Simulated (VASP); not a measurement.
Level of theory: PBE GGA with D3 dispersion (zero damping), VASP's PBE PAW potentials (set 64) (plane waves; VASP).

A VASP calculation is set up with these files.

### KPOINTS
```
kpoints
0
Gamma
 4 4 6
0 0 0
```

**POSCAR**
```
PbO2
1
    5.0339360612    -0.0000000000     0.0000000000
    0.0000000000     5.0339360612     0.0000000000
    0.0000000000     0.0000000000     3.4470773922
Pb O
2 4
Direct
  1.0000000000   1.0000000000   1.0000000000
  0.5000000000   0.5000000000   0.5000000000
  0.3072583390   0.3072583390   1.0000000000
  0.8072583390   0.1927416610   0.5000000000
  0.1927416610   0.8072583390   0.5000000000
  0.6927416610   0.6927416610   0.0000000000
```

**INCAR**
```
SYSTEM = PbO2
PREC = Accurate
ENCUT = 520
EDIFF = 1E-6
NELM = 100
ALGO = Normal
LREAL = .FALSE.
LASPH = .TRUE.
ISMEAR = 0
SIGMA = 0.05
GGA = PE
IVDW = 11
LMAXMIX = 4
LWAVE = .FALSE.
LCHARG = .FALSE.
IBRION = 2
ISIF = 3
NSW = 60
EDIFFG = -0.02
```

POTCAR, in this order: Pb_d O (PBE.64 set). Program: vasp_std.

What VASP printed:

File OUTCAR:
```
 ion  position               nearest neighbor table
   1  0.000  0.000  0.000-   3 2.19   6 2.19   5 2.20   4 2.20   4 2.20   5 2.20   2 3.95   2 3.95
                             2 3.95   2 3.95   2 3.95   2 3.95   2 3.95   2 3.95
   2  0.500  0.500  0.500-   4 2.19   5 2.19   3 2.20   6 2.20   3 2.20   6 2.20   1 3.95   1 3.95
                             1 3.95   1 3.95   1 3.95   1 3.95   1 3.95   1 3.95
   3  0.307  0.307  0.000-   1 2.19   2 2.20   2 2.20
   4  0.807  0.193  0.500-   2 2.19   1 2.20   1 2.20
   5  0.193  0.807  0.500-   2 2.19   1 2.20   1 2.20
   6  0.693  0.693  0.000-   1 2.19   2 2.20   2 2.20
  LATTYP: Found a simple tetragonal cell.
 ALAT       =     5.0339360612
 C/A-ratio  =     0.6847678140
 Subroutine PRICEL returns:
 Original cell was already a primitive cell.
 Subroutine GETGRP returns: Found 16 space group operations
The static configuration has the point symmetry D_2h.
 The point group associated with its full space group is D_4h.
The dynamic configuration has the point symmetry D_2h.
 Subroutine INISYM returns: Found 16 space group operations
 Subroutine IBZKPT returns following result:
 Found     24 irreducible k-points:

 Following reciprocal coordinates:
            Coordinates               Weight
  0.000000  0.000000  0.000000      1.000000
  0.250000  0.000000  0.000000      4.000000
  0.500000  0.000000  0.000000      2.000000
  0.250000  0.250000  0.000000      4.000000
  0.500000  0.250000  0.000000      4.000000
  0.500000  0.500000  0.000000      1.000000
  0.000000  0.000000  0.166667      2.000000
  0.250000  0.000000  0.166667      8.000000
  0.500000  0.000000  0.166667      4.000000
  0.250000  0.250000  0.166667      8.000000
  0.500000  0.250000  0.166667      8.000000
  0.500000  0.500000  0.166667      2.000000
  0.000000  0.000000  0.333333      2.000000
  0.250000  0.000000  0.333333      8.000000
  0.500000  0.000000  0.333333      4.000000
  0.250000  0.250000  0.333333      8.000000
  0.500000  0.250000  0.333333      8.000000
  0.500000  0.500000  0.333333      2.000000
  0.000000  0.000000  0.500000      1.000000
  0.250000  0.000000  0.500000      4.000000
  0.500000  0.000000  0.500000      2.000000
  0.250000  0.250000  0.500000      4.000000
  0.500000  0.250000  0.500000      4.000000
  0.500000  0.500000  0.500000      1.000000
   k-points           NKPTS =     24   k-points in BZ     NKDIM =     24   number of bands    NBANDS=     31
   number of dos      NEDOS =    301   number of ions     NIONS =      6
   total plane-waves  NPLWV =  44800
   dimension x,y,z NGX =    40 NGY =   40 NGZ =   28
   dimension x,y,z NGXF=    80 NGYF=   80 NGZF=   56
   ions per type =               2   4
   PREC   = accura    normal or accurate (medium, high low for compatibility)
   ISTART =      0    job   : 0-new  1-cont  2-samecut
   ICHARG =      2    charge: 1-file 2-atom 10-const
   ISPIN  =      1    spin polarized calculation?
   LNONCOLLINEAR =      F non collinear calculations
   LSORBIT =      F    spin-orbit coupling
   INIWAV =      1    electr: 0-lowe 1-rand  2-diag
   ENCUT  =  520.0 eV  38.22 Ry    6.18 a.u.   9.36  9.36  6.41*2*pi/ulx,y,z
   NELM   =    100;   NELMIN=  2; NELMDL= -5     # of ELM steps
   EDIFF  = 0.1E-05   stopping-criterion for ELM
   LREAL  =      F    real-space projection
   NLSPLINE    = F    spline interpolate recip. space projectors
   LMAXMIX     =    4 max onsite mixed and CHGCAR
   VOSKOWN=      0    Vosko Wilk Nusair interpolation
   EDIFFG = -.2E-01   stopping-criterion for IOM
   NSW    =     60    number of steps for IOM
   NBLOCK =      1;   KBLOCK =     60    inner block; outer block
   IBRION =      2    ionic relax: 0-MD 1-quasi-New 2-CG
   NFREE  =      1    steps in history (QN), initial steepest desc. (CG)
   ISIF   =      3    stress and relaxation
   ISYM   =      2    0-nonsym 1-usesym 2-fastsym
...
```

File OSZICAR:
```
       N       E                     dE             d eps       ncg     rms          rms(c)
DAV:   1     0.690005439033E+03    0.69001E+03   -0.26299E+04  1488   0.201E+03
DAV:   2     0.598251633507E+02   -0.63018E+03   -0.60832E+03  1642   0.549E+02
DAV:   3    -0.337393580442E+02   -0.93565E+02   -0.91631E+02  1946   0.231E+02
DAV:   4    -0.374004424302E+02   -0.36611E+01   -0.36524E+01  1822   0.499E+01
DAV:   5    -0.375374777616E+02   -0.13704E+00   -0.13701E+00  1994   0.932E+00    0.140E+01
DAV:   6    -0.318854127030E+02    0.56521E+01   -0.26203E+01  2294   0.562E+01    0.465E+00
DAV:   7    -0.318935685515E+02   -0.81558E-02   -0.17550E+00  1799   0.108E+01    0.277E+00
DAV:   8    -0.318904118221E+02    0.31567E-02   -0.49388E-01  2342   0.664E+00    0.122E+00
DAV:   9    -0.318598919566E+02    0.30520E-01   -0.12856E-01  2433   0.434E+00    0.135E-01
DAV:  10    -0.318616789318E+02   -0.17870E-02   -0.11083E-02  1649   0.621E-01    0.107E-01
DAV:  11    -0.318616508458E+02    0.28086E-04   -0.31226E-04  2297   0.202E-01    0.458E-02
DAV:  12    -0.318616309318E+02    0.19914E-04   -0.83194E-05  2040   0.604E-02    0.117E-02
DAV:  13    -0.318616304284E+02    0.50336E-06   -0.71109E-06  1948   0.235E-02
   1 F= -.32743961E+02 E0= -.32743934E+02  d E =-.327440E+02
       N       E                     dE             d eps       ncg     rms          rms(c)
DAV:   1    -0.318631577118E+02   -0.15268E-02   -0.67025E-02  1586   0.235E+00    0.143E-01
DAV:   2    -0.318628700474E+02    0.28766E-03   -0.29325E-03  1961   0.519E-01    0.675E-02
DAV:   3    -0.318627128246E+02    0.15722E-03   -0.36919E-04  2011   0.308E-01    0.193E-02
DAV:   4    -0.318627059833E+02    0.68413E-05   -0.64103E-05  2348   0.798E-02    0.672E-03
DAV:   5    -0.318627044457E+02    0.15377E-05   -0.38882E-06  1505   0.219E-02    0.293E-03
DAV:   6    -0.318627038940E+02    0.55169E-06   -0.64182E-07   968   0.937E-03
   2 F= -.32744164E+02 E0= -.32744136E+02  d E =-.202684E-03
```

**OUTCAR**
```
------------------------ aborting loop because EDIFF is reached ----------------------------------------
 Edisp (eV)   -0.88146
  FORCE on cell =-STRESS in cart. coord.  units (eV):
  Direction    XX          YY          ZZ          XY          YZ          ZX
  --------------------------------------------------------------------------------------
  Total       0.03815     0.03815    -0.06241     0.00000     0.00000     0.00000
  in kB       0.69922     0.69922    -1.14373     0.00000     0.00000     0.00000
  external pressure =        0.08 kB  Pullay stress =        0.00 kB
  volume of cell :       87.42
      direct lattice vectors                 reciprocal lattice vectors
     5.037435549  0.000000000  0.000000000     0.198513706  0.000000000  0.000000000
     0.000000000  5.037435549  0.000000000    -0.000000000  0.198513706  0.000000000
     0.000000000  0.000000000  3.445161696     0.000000000  0.000000000  0.290262138
 POSITION                                       TOTAL-FORCE (eV/Angst)
 -----------------------------------------------------------------------------------
      0.00000      5.03744      0.00000         0.000000      0.000000      0.000000
      2.51872      2.51872      1.72258         0.000000      0.000000      0.000000
      1.54866      1.54866      0.00000         0.005802      0.005802      0.000000
      4.06738      0.97006      1.72258         0.005802     -0.005802     -0.000000
      0.97006      4.06738      1.72258        -0.005802      0.005802      0.000000
      3.48878      3.48878      3.44516        -0.005802     -0.005802     -0.000000
 -----------------------------------------------------------------------------------
    total drift:                                0.000000     -0.000000     -0.000000
  FREE ENERGIE OF THE ION-ELECTRON SYSTEM (eV)
  ---------------------------------------------------
  free  energy   TOTEN  =       -32.7441638728 eV

  energy  without entropy=      -32.7441089802  energy(sigma->0) =      -32.74413643

 reached required accuracy - stopping structural energy minimisation
```
(Selected blocks of OUTCAR.)

**CONTCAR**
```
PbO2
   1.00000000000000
     5.0374355488649076    0.0000000000000000    0.0000000000000000
     0.0000000000000000    5.0374355488649076    0.0000000000000000
     0.0000000000000000    0.0000000000000000    3.4451616963254486
  Pb              O
     2     4
Direct
     0.0000000000000000    1.0000000000000000    0.0000000000000000
     0.5000000000000000    0.5000000000000000    0.5000000000000000
     0.3074297777257948    0.3074297777257948    0.0000000000000000
     0.8074297777257948    0.1925702222742052    0.5000000000000000
     0.1925702222742052    0.8074297777257948    0.5000000000000000
     0.6925702222742052    0.6925702222742052    1.0000000000000000
```

**OUTCAR**
```
 val. band max:        3.8317897318   @ k =   0.0000   0.0000   0.1667

 cond. band min:       3.9968962013   @ k =   0.0000   0.0000   0.0000


 Fermi energy:         3.9190775767

 k-point     1 :       0.0000    0.0000    0.0000
  band No.  band energies     occupation
      1     -14.1594      2.00000
      2     -14.1041      2.00000
      3     -12.5141      2.00000
      4     -12.5141      2.00000
      5     -11.6161      2.00000
      6     -11.4461      2.00000
      7     -11.4105      2.00000
      8     -11.4105      2.00000
      9     -11.2603      2.00000
     10     -11.1632      2.00000
     11     -11.1322      2.00000
     12     -11.0969      2.00000
     13     -11.0969      2.00000
     14      -9.1086      2.00000
     15      -4.0696      2.00000
     16       0.6668      2.00000
     17       0.7373      2.00000
     18       0.7373      2.00000
     19       1.7442      2.00000
     20       1.9436      2.00000
     21       2.1965      2.00000
     22       3.1722      2.00000
     23       3.2709      2.00000
     24       3.2709      2.00000
     25       3.3491      2.00000
     26       3.3491      2.00000
     27       3.9969      0.02773
     28       7.8907      0.00000
     29       9.6717      0.00000
     30       9.6717      0.00000
     31      13.4995      0.00000

 k-point     2 :       0.2500    0.0000    0.0000
  band No.  band energies     occupation
      1     -14.0135      2.00000
      2     -14.0043      2.00000
      3     -12.9434      2.00000
      4     -12.8038      2.00000
      5     -11.4039      2.00000
      6     -11.4035      2.00000
      7     -11.3718      2.00000
      8     -11.2871      2.00000
      9     -11.2374      2.00000
     10     -11.1479      2.00000
     11     -11.1054      2.00000
     12     -11.1050      2.00000
     13     -10.9008      2.00000
     14      -9.3461      2.00000
     15      -3.6770      2.00000
     16      -0.7777      2.00000
     17       0.8737      2.00000
...
```

Unless said otherwise, spin-orbit coupling is left out, though it shifts the bands of the heavy elements here.

The compound is PbO2 in the rutile structure. This run relaxes it. Symmetry was kept, so distortions that lower it aren't found. The start is the result of an earlier pass. The band edges printed are the extremes over the coarse 4×4×6 mesh only, so the small gap between them is too wide: band edges between the mesh points can narrow or close it. Don't take it as PBE's gap without a denser mesh.
